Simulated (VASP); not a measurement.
OSZICAR of a VASP run on Li (space group Im-3m):

File OSZICAR:
```
       N       E                     dE             d eps       ncg     rms          rms(c)
DAV:   1     0.190908659739E+00    0.19091E+00   -0.59917E+02  1680   0.349E+02
DAV:   2    -0.183446975059E+01   -0.20254E+01   -0.19591E+01  2210   0.539E+01
DAV:   3    -0.192919704252E+01   -0.94727E-01   -0.94409E-01  2080   0.772E+00
DAV:   4    -0.193204091794E+01   -0.28439E-02   -0.28437E-02  2100   0.120E+00
DAV:   5    -0.193206304501E+01   -0.22127E-04   -0.22127E-04  2125   0.104E-01    0.472E-01
DAV:   6    -0.192887729108E+01    0.31858E-02   -0.50759E-04  2565   0.175E-01    0.260E-01
DAV:   7    -0.192842771736E+01    0.44957E-03   -0.13797E-03  3120   0.280E-01    0.295E-02
DAV:   8    -0.192841708349E+01    0.10634E-04   -0.70599E-05  1745   0.774E-02    0.668E-03
DAV:   9    -0.192842386822E+01   -0.67847E-05   -0.21281E-06  1840   0.200E-02    0.598E-04
DAV:  10    -0.192842448766E+01   -0.61944E-06   -0.12785E-07   855   0.465E-03
   1 F= -.19284245E+01 E0= -.19130747E+01  d E =-.306996E-01
```

**Question.** Which electronic solver shows in the log?

**Answer.** It is blocked Davidson (ALGO = Normal, or the opening steps of other solvers). The INCAR had ALGO = Normal.

**Question.** Can the final energy be trusted as converged?

**Answer.** Only as far as the electronic loop goes: the last step changed the energy by less than EDIFF. That doesn't show convergence with the plane-wave cutoff (400 eV here, low for Li with its 1s electrons in the valence) or the k-mesh. The run had EDIFF = 1E-6, NELM = 100 (PBE GGA, plane waves, VASP's PBE PAW potentials (set 64)).

The structure is a typed Li crystal (Im-3m). The cell was not relaxed at this level. Its lattice was scaled by 0.98 before the run, which makes its volume 5.9 % smaller than that of the unscaled bcc cell.
